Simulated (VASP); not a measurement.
# LuBi2ClO4 (P1) in VASP: single point with BLYP

Aim: the single point of LuBi2ClO4 with BLYP.

All numbers are computed with VASP 6.6.1; they aren't measurements. Logs are shortened: lines on timing, memory, paths and dates and some standing lists are left out, and cuts for length are marked.

### 1 The cell of the first run

The typed cell holds 8 atoms: a = 3.898 Å, b = 3.886 Å, c = 9.168 Å, α = 93.49°, β = 86.48°, γ = 89.15°.

### 2 Single point, BLYP

Input file INCAR:

```
SYSTEM = LuBi2ClO4
  AGGAC = 1.0
  AGGAX = 1.0
  ALDAC = 0.0
  ALDAX = 1.0
  ALGO = Normal
  EDIFF = 1E-6
  ENCUT = 520
  GGA = B5
  ISIF = 2
  ISMEAR = 0
  LASPH = .TRUE.
  LCHARG = .FALSE.
  LREAL = .FALSE.
  LWAVE = .FALSE.
  NBANDS = 53
  NELM = 80
  PREC = Accurate
  SIGMA = 0.015
```

Input file KPOINTS:

```
Automatic mesh
0
Gamma
  5 5 2
  0 0.5 0
```

Input file POSCAR:

```
LuBi2ClO4
1.0
    3.8959930000      0.0308190000      0.1210240000
    0.0308190000      3.8842280000     -0.1197790000
    0.2803390000     -0.2774530000      9.1593690000
Cl Lu O Bi
1 1 4 2
Direct
    0.9709950000      0.9917270000      0.5042630000
    0.9997530000      0.9921810000      0.0035510000
    0.4944950000      0.9771630000      0.8347100000
    0.0018850000      0.4825660000      0.8459640000
    0.5146300000      0.0139680000      0.1574430000
    0.9855060000      0.4938140000      0.1525070000
    0.4973180000      0.4999230000      0.7212030000
    0.5125190000      0.5089500000      0.2797550000
```

Potentials or basis: VASP PAW PBE potentials, release 64 (Cl, Lu, O, Bi_d).

Launch:

```console
$ cat potpaw_PBE.64/Cl/POTCAR potpaw_PBE.64/Lu/POTCAR potpaw_PBE.64/O/POTCAR potpaw_PBE.64/Bi_d/POTCAR > POTCAR
$ mpirun -np 1 vasp_std > vasp.out
```

OUTCAR:

```text
SYSTEM = LuBi2ClO4
   EDIFF = 1E-6
   ENCUT = 520
   GGA = B5
   ISIF = 2
   ISMEAR = 0
   LASPH = .TRUE.
   LREAL = .FALSE.
   NELM = 80
   PREC = Accurate

 ion  position               nearest neighbor table
   1  0.971  0.992  0.504-   7 3.20
   2  1.000  0.992  0.004-   5 2.29   6 2.31   4 2.38   3 2.40   6 2.44   4 2.46   5 2.52   3 2.58
                             8 3.57   7 3.58   8 3.69   7 3.79   7 3.80   8 3.82
   3  0.494  0.977  0.835-   7 2.07   7 2.34   2 2.40   2 2.58
   4  0.002  0.483  0.846-   7 2.19   7 2.34   2 2.38   2 2.46
   5  0.515  0.014  0.157-   8 2.17   2 2.29   8 2.32   2 2.52
   6  0.986  0.494  0.153-   8 2.12   2 2.31   8 2.42   2 2.44
   7  0.497  0.500  0.721-   3 2.07   4 2.19   4 2.34   3 2.34   1 3.20   2 3.58   2 3.79   2 3.80

   8  0.513  0.509  0.280-   6 2.12   5 2.17   5 2.32   6 2.42   2 3.57   2 3.69   2 3.82

  LATTYP: Found a triclinic cell.
 ALAT       =    11.6644089939
 B/A-ratio  =     0.3341784493
 C/A-ratio  =     0.3331670380
 COS(alpha) =     0.0148717305
 COS(beta)  =     0.0577256835
 COS(gamma) =     0.6201436234

  Lattice vectors:

 A1 = (  -7.5116470000,  -0.3390910000,   8.9173210000)
 A2 = (  -3.8959930000,  -0.0308190000,  -0.1210240000)
 A3 = (  -0.0308190000,  -3.8842280000,   0.1197790000)

Analysis of symmetry for initial positions (statically):
=====================================================================
 Subroutine PRICEL returns:
 Original cell was already a primitive cell.

 Routine SETGRP: Setting up the symmetry group for a
 triclinic supercell.

 Subroutine GETGRP returns: Found  1 space group operations
 (whereof  1 operations were pure point group operations)
 out of a pool of  2 trial point group operations.

The static configuration has the point symmetry C_1 .

Analysis of symmetry for dynamics (positions and initial velocities):
=====================================================================
 Subroutine PRICEL returns:
 Original cell was already a primitive cell.

 Routine SETGRP: Setting up the symmetry group for a
 triclinic supercell.

 Subroutine GETGRP returns: Found  1 space group operations
 (whereof  1 operations were pure point group operations)
 out of a pool of  2 trial point group operations.

The dynamic configuration has the point symmetry C_1 .

 Subroutine INISYM returns: Found  1 space group operations
 (whereof  1 operations are pure point group operations),
 and found     1 'primitive' translations

----------------------------------------------------------------------------------------

                                     Primitive cell

  volume of cell :     138.3360

  direct lattice vectors                    reciprocal lattice vectors
     3.895993000  0.030819000  0.121024000     0.256938470 -0.002283291 -0.007933230
     0.030819000  3.884228000 -0.119779000    -0.002283289  0.257712421  0.007876435
     0.280339000 -0.277453000  9.159369000    -0.003424822  0.003400329  0.109385651

  length of vectors
     3.897994109  3.886196595  9.167857471     0.257071054  0.257842866  0.109492065

  position of ions in fractional coordinates (direct lattice)
     0.970995000  0.991727000  0.504263000
     0.999753000  0.992181000  0.003551000
     0.494495000  0.977163000  0.834710000
     0.001885000  0.482566000  0.845964000
     0.514630000  0.013968000  0.157443000
     0.985506000  0.493814000  0.152507000
     0.497318000  0.499923000  0.721203000
     0.512519000  0.508950000  0.279755000

  ion indices of the primitive-cell ions
   primitive index   ion index
                 1           1
                 2           2
                 3           3
                 4           4
                 5           5
                 6           6
                 7           7
                 8           8

----------------------------------------------------------------------------------------

 KPOINTS: Automatic mesh

Automatic generation of k-mesh.
 Grid dimensions read from file:
 generate k-points for:    5    5    2

 Generating k-lattice:

  Cartesian coordinates                     Fractional coordinates (reciprocal lattice)
     0.051387694 -0.000456658 -0.001586646     0.200000000 -0.000000000  0.000000000
    -0.000456658  0.051542484  0.001575287    -0.000000000  0.200000000  0.000000000
    -0.001712411  0.001700165  0.054692826     0.000000000  0.000000000  0.500000000

  Length of vectors
     0.051414211  0.051568573  0.054746033

  Shift w.r.t. Gamma in fractional coordinates (k-lattice)
     0.000000000  0.500000000  0.000000000

 Subroutine IBZKPT returns following result:
 ===========================================

 Found     26 irreducible k-points:

 Following reciprocal coordinates:
            Coordinates               Weight
  0.000000  0.100000  0.000000      2.000000
  0.200000  0.100000 -0.000000      2.000000
  0.400000  0.100000 -0.000000      2.000000
 -0.400000  0.100000  0.000000      2.000000
 -0.200000  0.100000  0.000000      2.000000
  0.000000  0.300000  0.000000      2.000000
[... 16 lines left out ...]
 -0.200000  0.300000  0.500000      2.000000
  0.000000  0.500000  0.500000      1.000000
 [... further k-points ...]
   k-points           NKPTS =     26   k-points in BZ     NKDIM =     26   number of bands    NBANDS=     53
   number of dos      NEDOS =    301   number of ions     NIONS =      8
   total plane-waves  NPLWV =  63000
   dimension x,y,z NGX =    30 NGY =   30 NGZ =   70
   dimension x,y,z NGXF=    60 NGYF=   60 NGZF=  140
   ions per type =               1   1   4   2
   NGX,Y,Z   is equivalent  to a cutoff of  12.79, 12.83, 12.69 a.u.
   NGXF,Y,Z  is equivalent  to a cutoff of  25.59, 25.67, 25.39 a.u.
 SYSTEM =  LuBi2ClO4
   PREC   = accura    normal or accurate (medium, high low for compatibility)
   ISTART =      0    job   : 0-new  1-cont  2-samecut
   ICHARG =      2    charge: 1-file 2-atom 10-const
   ISPIN  =      1    spin polarized calculation?
   LNONCOLLINEAR =      F non collinear calculations
   LSORBIT =      F    spin-orbit coupling
   LASPH  =      T    aspherical Exc in radial PAW
   ENCUT  =  520.0 eV  38.22 Ry    6.18 a.u.   7.25  7.23 17.05*2*pi/ulx,y,z
   NELM   =     80;   NELMIN=  2; NELMDL= -5     # of ELM steps
   EDIFF  = 0.1E-05   stopping-criterion for ELM
   LREAL  =      F    real-space projection
   EDIFFG = 0.1E-04   stopping-criterion for IOM
   NSW    =      0    number of steps for IOM
   IBRION =     -1    ionic relax: 0-MD 1-quasi-New 2-CG
   NFREE  =      0    steps in history (QN), initial steepest desc. (CG)
   ISIF   =      2    stress and relaxation
   ISYM   =      2    0-nonsym 1-usesym 2-fastsym
   POTIM  = 0.5000    time-step for ionic-motion
   TEBEG  =    0.0;   TEEND  =   0.0 temperature during run
   PSTRESS=    0.0 pullay stress
   NELECT =      86.0000    total number of electrons
   NUPDOWN=      -1.0000    fix difference up-down
   EMIN   =  10.00;   EMAX   =-10.00  energy-range for DOS
   EFERMI =   0.00;   METHOD = LEGACY
   ISMEAR =     0;   SIGMA  =   0.01  broadening in eV -4-tet -1-fermi 0-gaus
   EFERMI_NEDOS =   21; number of points for ismear=-14 and -15
   IALGO  =     38    algorithm
   IMIX   =      4    mixing-type and parameters
     AMIX     =   0.40;   BMIX     =  1.00
     AMIX_MAG =   1.60;   BMIX_MAG =  1.00
  volume/ion in A,a.u.               =      17.29       116.69
  Fermi-wavevector in a.u.,A,eV,Ry     =   1.397213  2.640349 26.561343  1.952204
  Thomas-Fermi vector in A             =   2.520491
   LORBIT       =      0    0 simple, 1 ext, 2 COOP (PROOUT), +10 PAW based schemes
   GGA     = B5    functional components
   LHFCALC =     F    Hartree Fock is set to
   AEXX    =    0.0000 exact exchange contribution
   IVDW    =     0    specifies the selected vdW correction
   LEPSILON=     F    determine dielectric tensor
   LRPA    =     F    only Hartree local field effects (RPA)
 non-spin polarized calculation
 Gauss-broadening in eV      SIGMA  =   0.01
  energy-cutoff  :      520.00
  volume of cell :      138.34
 maximum number of plane-waves:      3742
 NGX is ok and might be reduce to    30
   NGX = 15   NGY = 15   NGZ = 33

 number of electron      85.9999999 magnetization

 Free energy of the ion-electron system (eV)
  ---------------------------------------------------
  ext. energy  EPLUGINS =         0.00000000
  ---------------------------------------------------
  free energy    TOTEN  =       -46.48247238 eV

  energy without entropy =      -46.48247238  energy(sigma->0) =      -46.48247238

 E-fermi :   4.4744     XC(G=0):  -9.8482

 val. band max:        4.2855363269   @ k =   0.4000   0.5000   0.5000
 cond. band min:       6.1276657307   @ k =   0.0000   0.1000   0.0000
 fundamental gap:      1.8421294038
 Fermi energy:         4.4744194838

 k-point     1 :       0.0000    0.1000    0.0000
  band No.  band energies     occupation
      1     -49.6250      2.00000
      2     -20.5727      2.00000
      3     -20.5432      2.00000
      4     -20.4966      2.00000
      5     -17.9548      2.00000
      6     -17.8403      2.00000
[... 45 lines left out ...]
     52      11.9350      0.00000
     53      12.1001      0.00000

 k-point     2 :       0.2000    0.1000   -0.0000
  band No.  band energies     occupation
      1     -49.6243      2.00000
      2     -20.5983      2.00000
      3     -20.5551      2.00000
      4     -20.4966      2.00000
      5     -17.9382      2.00000
      6     -17.8478      2.00000
[... 45 lines left out ...]
     52      11.9808      0.00000
     53      12.7784      0.00000
[... 1174 lines left out ...]
     52      12.1572      0.00000
     53      12.5029      0.00000

 k-point    24 :       0.0000    0.5000    0.5000
  band No.  band energies     occupation
      1     -49.6229      2.00000
      2     -20.6725      2.00000
      3     -20.5326      2.00000
      4     -20.5206      2.00000
      5     -17.9030      2.00000
      6     -17.8805      2.00000
[... 45 lines left out ...]
     52      12.3897      0.00000
     53      12.4056      0.00000

 [... further k-points ...]

------------------------ aborting loop because EDIFF is reached ----------------------------------------

  FORCE on cell =-STRESS in cart. coord.  units (eV):
  Direction    XX          YY          ZZ          XY          YZ          ZX
  --------------------------------------------------------------------------------------
  -------------------------------------------------------------------------------------
  Total        3.5023428      5.6579580      1.5614735     -1.1019782      3.6382569     -3.6139510
  in kB       40.5633639     65.5292253     18.0846430    -12.7628692     42.1374909    -41.8559864
  external PRESSURE =      41.3924107 kB  Pullay stress =       0.0000000 kB

 VOLUME and BASIS-vectors are now :
 -----------------------------------------------------------------------------
  energy-cutoff  :      520.00
  volume of cell :      138.34
      direct lattice vectors                 reciprocal lattice vectors
     3.895993000  0.030819000  0.121024000     0.256938470 -0.002283291 -0.007933230
     0.030819000  3.884228000 -0.119779000    -0.002283289  0.257712421  0.007876435
     0.280339000 -0.277453000  9.159369000    -0.003424822  0.003400329  0.109385651

 POSITION                                       TOTAL-FORCE (eV/Angst)
 -----------------------------------------------------------------------------------
      3.95492      3.74211      4.61746         0.139443     -0.062420     -0.331151
      3.92660      3.88368      0.03468         0.209349     -0.026014     -0.753691
      2.19067      3.57917      7.58822         0.169740      1.339925      1.765563
      0.25937      1.63974      7.69092        -0.610293     -0.040864      0.733310
      2.04956      0.02643      1.50269        -0.745295     -0.898493     -0.704301
      3.89750      1.90614      1.45699         1.290548      0.474631     -0.455611
      2.15514      1.75704      6.60607         0.471845     -1.362181     -0.915773
      2.09088      1.91505      2.56344        -0.925337      0.575415      0.661654
 -----------------------------------------------------------------------------------
    total drift:                               -0.000797      0.000464     -0.000126

  FREE ENERGIE OF THE ION-ELECTRON SYSTEM (eV)
  ---------------------------------------------------
  free  energy   TOTEN  =       -46.4824723812 eV

  energy  without entropy=      -46.4824723812  energy(sigma->0) =      -46.48247238
```

It took 2.8 min on 1 thread of AMD EPYC 9R45 (Zen 5), shared host; peak memory 0.33 GiB.

What came out:

| Quantity | Value |
| --- | --- |
| Free energy | -46.4825 eV |
| Pressure | 4.1 GPa |
| Largest force | 2.223 eV/Å |
| Band gap on the k mesh | 1.84 eV (least direct gap 2.12 eV) |

Forces on the atoms (eV/Å):
```
Cl   0.139 -0.062 -0.331
Lu   0.209 -0.026 -0.754
O    0.170  1.340  1.766
O   -0.610 -0.041  0.733
O   -0.745 -0.898 -0.704
O    1.291  0.475 -0.456
Bi   0.472 -1.362 -0.916
Bi  -0.925  0.575  0.662
```

Caveat: the cell stands under pressure; the PAW data sets were made with another functional, which shifts forces and pressure a little; spin-orbit coupling is left out, which moves the levels of the heavy elements; a shifted mesh leaves out Γ, where band edges can lie.
